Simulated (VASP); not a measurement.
Input:

```xyz
3
Lattice="1.5050 -2.6067 0.0000 1.5050 2.6067 0.0000 0.0000 0.0000 3.2600" Properties=species:S:1:pos:R:3 pbc="T T T"
Al     0.0000     0.0000     0.0000
B      1.5050     0.8689     1.6300
B      1.5050    -0.8689     1.6300
```

Method: PBEsol GGA, VASP's PBE PAW potentials (set 64) (plane waves; VASP 6.6.1). Settings: 400 eV cut-off, 13×13×10 Γ-centred mesh, Fermi-Dirac smearing of 0.050 eV, potentials Al B.

At this cut-off the stress carries a Pulay error, which pulls relaxed volumes low.

Problem. Give the stress tensor in GPa (positive for a compressed cell).

Solution. 
```
-2.19   0.00   0.00
 0.00  -2.19   0.00
 0.00   0.00   0.73
```
The pressure is its mean diagonal, -1.22 GPa.

The structure is a typed AlB2 crystal (P6/mmm). The cell was not relaxed at this level. The electron count is odd and the run is not spin-polarised, which forces a metal.
